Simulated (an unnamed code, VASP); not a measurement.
**GaP (honeycomb GaP, 1 layer): VASP beside the unnamed code**

Wanted: the spread between two codes on one cell, functional and k mesh. Of the first pair: The structure shown is the start of the unnamed-code relaxation below; VASP solves that cell, so the two are compared at the walk's first step.

Method: plane waves, with VASP 6.6.1 beside it; PBE, in the unnamed code.

### 1. The starting structure

The cell holds 2 atoms: 1 P and 1 Ga. Cell: a = 3.900 Å, b = 3.900 Å, c = 16.400 Å, α = 90.0°, β = 90.0°, γ = 120.0°. Vacuum lies along c.

### 2. The unnamed code: relaxation, PBE

The unnamed code runs on its default PAW (the set named soft_2) files.

The two programs are compared at the cell with which this relaxation starts, whose forces are those of its first step.

Input file input.yaml:

```yaml
crystal:
  lattice:
    - [3.9, 0.0, 0.0]
    - [-1.95, 3.3774990748, 0.0]
    - [0.0, 0.0, 16.4]
  atoms:
    - { symbol: P, position: [0.6666666667, 0.3333333333, 0.487804878] }
    - { symbol: Ga, position: [0.3333333333, 0.6666666667, 0.512195122] }
kpoints:
  mp_grid: { grid: [12, 12, 1] }
hamiltonian:
  xc: pbe
scf:
  occupations: { method: fermi_dirac, width: 0.05 }
  convergence: { dr2_threshold: 1.0e-08 }
efield:
  axis: 3
  dipole_correction: true
  ramp_position: 0.97
  ramp_width: 0.04
relax:
  f_tol: 0.01
  cell: { fix: [c, alpha, beta] }
output:
  write_potential: true
  write_density: true
  volumetric_format: npy
```

Run with:

```console
$ dft run input.yaml --threads 4 --pin off --max-ram 8192MiB --backend cpu --events-out ev --progress --plain --runs-dir out
```

Numbers of over 12 decimals in the logs are rounded to 6 here.

What it wrote:

```text
Warning: relax.cell: scf.convergence.dr2_threshold = 1e-8 eV is looser than the 2e-10 eV advised for a relaxation that steers and ends on the stress (1e-10 eV for each atom of the cell: 2). What an SCF threshold leaves in a stress goes as its square root, and in the free energy as the threshold itself, and one threshold admits the most on a small cell: [figures from the program's tests cut] Set scf.convergence.dr2_threshold to 2e-10 eV or tighter. The threshold is an SCF's pass mark: one that does not reach it within its budget of iterations ends unconverged, or closes short of it on a stop that the run arms, and scf.convergence.dr2_threshold's page says what that costs each kind of run
Engine: dft, aarch64-unknown-linux-gnu
Pseudopotentials: kind: paw
Pseudopotential: P, paw, valence charge 5, recommended cutoff 420 eV (normal), P.paw
Pseudopotential: Ga, paw, valence charge 13, recommended cutoff 420 eV (normal), Ga.paw
Functional definition: PBE
  parameter kappa = 0.804
  parameter beta = 0.066725
  exchange = pbe_x(kappa = kappa, mu = beta*pi^2/3)
  correlation = pbe_c(beta = beta)
Crystal: 2 atoms, lattice volume = 216.025 Å³
Basis set: ecut = 420 eV, 4279 PW (Γ), exchange–correlation on 54×54×240 points (8 copies of the dense FFT grid, shifted against one another)
Bands: 13, of which v1, the nominal top of the filled ones, is band 9 counted from 1 (8 counted from 0)
Symmetry: 6 space group operations
Space group: P3m1 (ITA 156), of the structure as read, at distance tolerance 6.0e-5 Å
k-points: 19 of 144 (time reversal used)
Non-local potential: P, projectors of the file, l = 0: 2, l = 1: 2, l = 2: 2
Non-local potential: Ga, projectors of the file, l = 0: 2, l = 1: 2, l = 2: 3, l = 3: 1
PAW form: soft (Blöchl's): semilocal exchange-correlation on the pseudo side does not see the compensation charge
PAW one-centre angular grid: P, 110 points (default); XC on 64 Gauss nodes
PAW one-centre angular grid: Ga, 590 points (default); XC on 64 Gauss nodes
Initial density: superposition of atomic densities (neutral atoms: chi_scale 0, normalization atom), corrected by the library's trained network
Initial wavefunctions: pseudopotential atomic-orbital guess
Functional: x = pbe(κ = 0.804, μ = 0.219515), c = pbe(β = 0.066725)
SCF iter   1: F=—  HF=-4538.690970 eV  |F-HF|=—  |Δ(HF+E_count)|=         —  Δρ=1.66e-3  dr2=9.67e-3  ethr=1.77e-3  p=0.062 e·Å  D=5.15e-2 V/Å  ΔV_dip=-0.84 eV  dr2_dipole=1.82e-4  V_vac-E_F(+/−)=3.95/4.80 eV  ⟨swp⟩=7.7  Hψ=1835  notcnv=0
efield: sawtooth ramp at fractional position 0.9700 (set: `efield.ramp_position`, or a place that a band, a saddle search or an elastic batch's reference lends), width 0.0400; the density the first Hamiltonian is built on has a dipole p = 0.062 e·Å; the dipole correction subtracts the counter field D = 5.15e-2 V/Å, which shifts the + side's vacuum level by -0.84 eV against the − side's; the planar-averaged density in the ramp window peaks in size at 3.4e-5 e/Å³
preconditioner: auto → none  [insulator: Δε(μ)=1.603 eV  Ē_g=14.669 eV  σ=0.050 eV  W_gap=1.00  n_scr=8 (ndim 8)  ℏωp=10.7 eV  f_vac=0.718  D(μ)=0.00/eV (n_scr^D=0)  ε∞_Penn≈1.5]
SCF iter   2: F=—  HF=-4538.690038 eV  |F-HF|=—  |Δ(HF+E_count)|=   9.32e-4  Δρ=8.08e-4  dr2=4.11e-3  ethr=5.37e-5  p=0.051 e·Å  D=4.28e-2 V/Å  ΔV_dip=-0.70 eV  dr2_dipole=5.59e-4  V_vac-E_F(+/−)=4.10/4.80 eV  ⟨swp⟩=2.9  Hψ=645  notcnv=0
SCF iter   3: F=—  HF=-4538.689944 eV  |F-HF|=—  |Δ(HF+E_count)|=   9.48e-5  Δρ=4.62e-4  dr2=1.83e-3  ethr=2.28e-5  p=0.065 e·Å  D=5.42e-2 V/Å  ΔV_dip=-0.89 eV  dr2_dipole=3.12e-4  V_vac-E_F(+/−)=4.01/4.90 eV  ⟨swp⟩=3.2  Hψ=518  notcnv=0
SCF iter   4: F=—  HF=-4538.689851 eV  |F-HF|=—  |Δ(HF+E_count)|=   9.30e-5  Δρ=1.98e-4  dr2=1.31e-4  ethr=1.02e-5  p=0.059 e·Å  D=4.98e-2 V/Å  ΔV_dip=-0.82 eV  dr2_dipole=5.17e-6  V_vac-E_F(+/−)=4.06/4.88 eV  ⟨swp⟩=2.3  Hψ=357  notcnv=0
SCF iter   5: F=—  HF=-4538.689937 eV  |F-HF|=—  |Δ(HF+E_count)|=   8.61e-5  Δρ=7.61e-5  dr2=1.57e-5  ethr=7.27e-7  p=0.059 e·Å  D=4.94e-2 V/Å  ΔV_dip=-0.81 eV  dr2_dipole=8.78e-7  V_vac-E_F(+/−)=4.08/4.89 eV  ⟨swp⟩=2.1  Hψ=489  notcnv=0
SCF iter   6: F=—  HF=-4538.689972 eV  |F-HF|=—  |Δ(HF+E_count)|=   3.58e-5  Δρ=1.45e-5  dr2=3.94e-7  ethr=8.71e-8  p=0.059 e·Å  D=4.92e-2 V/Å  ΔV_dip=-0.81 eV  dr2_dipole=2.59e-9  V_vac-E_F(+/−)=4.09/4.89 eV  ⟨swp⟩=2.1  Hψ=362  notcnv=0
SCF iter   7: F=—  HF=-4538.689981 eV  |F-HF|=—  |Δ(HF+E_count)|=   8.70e-6  Δρ=3.14e-6  dr2=1.52e-8  ethr=2.19e-9  p=0.059 e·Å  D=4.92e-2 V/Å  ΔV_dip=-0.81 eV  dr2_dipole=2.00e-10  V_vac-E_F(+/−)=4.09/4.89 eV  ⟨swp⟩=3.4  Hψ=497  notcnv=0
[...]
SCF iter   4: F=—  HF=-4538.690148 eV  |F-HF|=—  |Δ(HF+E_count)|=   1.14e-7  Δρ=8.93e-6  dr2=2.01e-7  ethr=5.45e-9  p=0.058 e·Å  D=4.87e-2 V/Å  ΔV_dip=-0.80 eV  dr2_dipole=2.12e-8  V_vac-E_F(+/−)=4.09/4.89 eV  ⟨swp⟩=2.0  Hψ=295  notcnv=0
SCF iter   5: F=—  HF=-4538.690148 eV  |F-HF|=—  |Δ(HF+E_count)|=   1.52e-8  Δρ=3.12e-6  dr2=1.21e-8  ethr=1.12e-9  p=0.058 e·Å  D=4.88e-2 V/Å  ΔV_dip=-0.80 eV  dr2_dipole=5.90e-10  V_vac-E_F(+/−)=4.09/4.89 eV  ⟨swp⟩=3.0  Hψ=463  notcnv=0
SCF iter   6: F=-4538.690148 eV  HF=-4538.690148 eV  |F-HF|=5.61e-10  |Δ(HF+E_count)|=   4.90e-9  Δρ=8.08e-7  dr2=9.71e-10  ethr=5.56e-11  p=0.058 e·Å  D=4.88e-2 V/Å  ΔV_dip=-0.80 eV  dr2_dipole=5.87e-11  V_vac-E_F(+/−)=4.09/4.89 eV  ⟨swp⟩=8.6  Hψ=1431  notcnv=0
SCF 2 converged in 6 iterations: F = -4538.690148 eV  dr2 = 9.71e-10
relax step   2: F+E_penalty+E_count = -4538.69014779 eV  Δ(F+E_penalty+E_count) = -1.666e-4 eV  max|allowed force component| = 1.879e-2 eV/Å  Δτ_max = 0.0022 Å  P = -0.025 GPa  Ω = 215.839 Å³  energy of the carried Pulay correction = +8.324e-6 eV  fix = [c, alpha, beta]  reactions: c -0.005 GPa  (6 SCF iters, accepted)
[...]
relax step   3: F+E_penalty+E_count = -4538.69028308 eV  Δ(F+E_penalty+E_count) = -1.353e-4 eV  max|allowed force component| = 6.025e-4 eV/Å  Δτ_max = 0.0064 Å  P = -0.001 GPa  Ω = 215.756 Å³  energy of the carried Pulay correction = +1.207e-5 eV  fix = [c, alpha, beta]  reactions: c -0.000 GPa  (6 SCF iters, accepted)
[...]
relax step   4: F+E_penalty+E_count = -4538.69027052 eV  Δ(F+E_penalty+E_count) = +1.256e-5 eV  max|allowed force component| = 6.099e-4 eV/Å  Δτ_max = 0.0000 Å  P = -0.001 GPa  Ω = 215.756 Å³  fix = [c, alpha, beta]  reactions: c -0.000 GPa  stress off target by 1.65e-3 GPa on what of the cell is left free  SCF on the basis re-selected at this cell (its energy is not comparable with the rows above)  (3 SCF iters)
basis re-selected at this cell: Δ(F+E_penalty+E_count) = +1.256e-5 eV, ΔP = -0.000 GPa vs the last step (what re-selecting the basis moved, of the pressure what is left beyond the Pulay correction that the steps carried, after the strain that the cell walked since its last selection, with what the two solves' SCF thresholds leave and, on support functions, any second-order correction that the steps lacked; it is no m [...]
SCF converged after 3 iterations
Free energy (F): -4538.690271 eV
Harris-Foulkes:  -4538.690271 eV  (|F-HF|=4.32e-10)
Internal energy: -4538.690271 eV  (E = F + TS)
E sigma→0 (E₀):  -4538.690271 eV
Fermi energy:    -2.236218 eV
Dipole field:    D = 0.047366 V/Å  (p = 0.056476 e·Å, saw-weighted, corrected)
Work function:   Φ+ = 4.1045 eV   Φ− = 4.8813 eV
Levels:          The Fermi level and band energies are counted from a zero that moves with the ramp; work functions are not
--- Per-component energies (eV) ---
  E_band       = -234.689567
  E_kinetic    = 183.909127
  E_local      = -6930.580867  (includes V_loc(G=0)·N_el)
  E_nonlocal   = 457.987344
  E_hartree    = 3294.164104
  E_xc         = -129.412431
  E_vxc        = -117.010681  (∫ρ·V_xc dr)
  E_paw        = -2557.247862  (= ΣΔE_a)
  E_vpaw       = -417.112794  (= ΣTr[D̂ρ^β])
  E_aug_tail   = -0.000107  (compensation charges beyond the density's cutoff)
  E_efield     = 0.001338  (sawtooth field / dipole correction)
  E_vefield    = -0.209707  (∫n·V_field dr)
  E_ewald      = 1142.489084
  E_smearing   = -0.000000  (= −TS)
  E_closure    = 0.000000  (closes the sum)
  Σ components = -4538.690271   (vs F -4538.690271, Δ=0.00e0)
--- Forces (eV/Å), atoms counted from 1 ---
  atom   1  P      0.00000000    -0.00000000     0.00062570
  atom   2  Ga     0.00000000     0.00000000    -0.00059417
  max |Σ_I F_I| component: 3.15e-5 eV/Å
--- Stress (GPa, compression-positive) ---
       -0.001645       0.000000       0.000000
        0.000000      -0.001645      -0.000000
        0.000000      -0.000000      -0.000188
  P = ⅓ Tr σ = -0.0012 GPa (-0.012 kbar)
--- Band table (eV; the first three rows and the last of 19) ---
  k-point 0: bands = [... 5 lower, -14.0820, -5.3496, -3.5567, -3.5567, -1.4445, 0.7192, 1.7483, 1.7483]
  k-point 1: bands = [... 5 lower, -14.0113, -5.3210, -4.2357, -3.6944, -0.8585, 0.8010, 1.6902, 2.0338]
  k-point 2: bands = [... 5 lower, -13.8018, -5.7558, -4.8348, -4.0238, -0.2818, 0.8997, 2.0120, 2.5189]
  k-point 18: bands = [... 5 lower, -12.0502, -9.2683, -6.6703, -3.0821, -0.8925, 2.6712, 3.0567, 4.5626]
--- Relaxed structure (3 steps of the walk, 3 accepted, 1 SCFs on fresh bases) ---
  F+E_penalty+E_count = -4538.69027052 eV   max|allowed force component| = 6.099e-4 eV/Å   (the final SCF, on the basis selected at the relaxed cell)
  cell:  # Å, volume = 215.7556 Å³
    - [3.897569, 0, 0]
    - [-1.948785, 3.375394, 0]
    - [0, 0, 16.4]
  atoms:
    - { symbol: P, position: [0.666667, 0.333333, 0.488324] }
    - { symbol: Ga, position: [0.333333, 0.666667, 0.511676] }
```

Elapsed: 6.3 s, on 4 threads of Arm Neoverse V1, shared host; peak memory 0.46 GiB.

### 3. VASP: single point, PBE, start cell, pair 1

The same cell, functional, mesh and smearing now go to VASP, with its own data sets.

Lines of VASP's logs that name or quote its potential files are left out.

Input file INCAR:

```
SYSTEM = GaP
PREC = Accurate
ENCUT = 400
EDIFF = 1E-06
NELM = 120
ISMEAR = -1
SIGMA = 0.05
LREAL = .FALSE.
ALGO = Normal
GGA = PE
NBANDS = 15
LORBIT = 11
LWAVE = .FALSE.
LCHARG = .FALSE.
ISIF = 2
LDIPOL = .TRUE.
IDIPOL = 3
DIPOL = 0.5 0.5 0.5
LVHAR = .TRUE.
LASPH = .TRUE.
GGA_COMPAT = .FALSE.
EFERMI = MIDGAP
NELMDL = -8
```

Input file POSCAR:

```
GaP
1.0
    3.9000000000      0.0000000000      0.0000000000
   -1.9500000000      3.3774990000      0.0000000000
    0.0000000000      0.0000000000     16.4000000000
P Ga
1 1
Direct
    0.6666666667      0.3333333333      0.4878048780
    0.3333333334      0.6666666666      0.5121951220
```

Input file KPOINTS:

```
Automatic mesh
0
Gamma
12 12 1
0 0 0
```

Potentials, in the order of the species: P and Ga_d (PBE family, release 64).

Run with:

```console
$ mpirun -np 1 vasp_std
```

What it wrote:

```text
[banner, memory and clock lines left out]
running    1 mpi-ranks, on    1 nodes
 distrk:  each k-point on    1 cores,    1 groups
 distr:  one band on    1 cores,    1 groups

 POSCAR found type information on POSCAR P Ga
 POSCAR found :  2 types and       2 ions
 LDA part: xc-table for (Slater+PW92), standard interpolation
 POSCAR, INCAR and KPOINTS ok, starting setup
 FFT: planning ... GRIDC
 FFT: planning ... GRID_SOFT
 FFT: planning ... GRID
 WAVECAR not read
 entering main loop
       N       E                     dE             d eps       ncg     rms          rms(c)
DAV:   1     0.835030398369E+02    0.83503E+02   -0.68827E+03   602   0.818E+02
DAV:   2    -0.579683464670E+00   -0.84083E+02   -0.79017E+02   682   0.189E+02
DAV:   3    -0.843092515826E+01   -0.78512E+01   -0.78107E+01   731   0.624E+01
DAV:   4    -0.875276790688E+01   -0.32184E+00   -0.32161E+00   839   0.133E+01
DAV:   5    -0.875650202831E+01   -0.37341E-02   -0.37337E-02   761   0.128E+00
DAV:   6    -0.875663005139E+01   -0.12802E-03   -0.12802E-03   818   0.278E-01
DAV:   7    -0.875663207178E+01   -0.20204E-05   -0.20204E-05   803   0.315E-02
DAV:   8    -0.875663211525E+01   -0.43475E-07   -0.43417E-07   537   0.672E-03    0.430E+00
DAV:   9    -0.831150871920E+01    0.44512E+00   -0.97344E-01   816   0.132E+01    0.283E+00
DAV:  10    -0.827028370881E+01    0.41225E-01   -0.29050E-01   781   0.326E+00    0.108E+00
DAV:  11    -0.826389102282E+01    0.63927E-02   -0.33328E-02   766   0.227E+00    0.352E-01
DAV:  12    -0.826178578012E+01    0.21052E-02   -0.60436E-03   849   0.835E-01    0.182E-01
DAV:  13    -0.826173062220E+01    0.55158E-04   -0.71637E-04   826   0.272E-01    0.867E-02
DAV:  14    -0.826084213335E+01    0.88849E-03   -0.12420E-03   726   0.249E-01    0.480E-02
[...]
DAV:  18    -0.826111259996E+01   -0.10197E-03   -0.41792E-05   654   0.250E-02    0.639E-03
DAV:  19    -0.826117743406E+01   -0.64834E-04   -0.61527E-06   703   0.220E-02    0.502E-03
DAV:  20    -0.826131128797E+01   -0.13385E-03   -0.14589E-05   661   0.182E-02    0.774E-03
DAV:  21    -0.826137782095E+01   -0.66533E-04   -0.70022E-06   592   0.934E-03    0.143E-03
DAV:  22    -0.826138540892E+01   -0.75880E-05   -0.48506E-07   565   0.642E-03    0.762E-04
DAV:  23    -0.826139476791E+01   -0.93590E-05   -0.77574E-07   564   0.287E-03    0.776E-04
DAV:  24    -0.826139596832E+01   -0.12004E-05   -0.62503E-08   551   0.149E-03    0.645E-04
DAV:  25    -0.826139686133E+01   -0.89300E-06   -0.42280E-08   446   0.128E-03
   1 F= -.82613969E+01 E0= -.82613969E+01  d E =-.271831E-08
```

Hardware: 1 MPI rank of Intel Xeon 6975P-C (Granite Rapids), shared host.

[end of part 1 of 2]

[Lines on the potential files, build, host, timing and source positions are cut from VASP's logs without a mark.]

[Logs are printed without paths, hosts, clocks, repeated set-up lines and the standing remarks that a program may print on its own settings, such as how far it seeks lower states.]

[Hosts, paths, dates, database ids (printed as entryN), source tags and the programs' standing remarks are cut or masked in the printed files.]

[VASP runs that did not converge can be left out without a line of their own.]
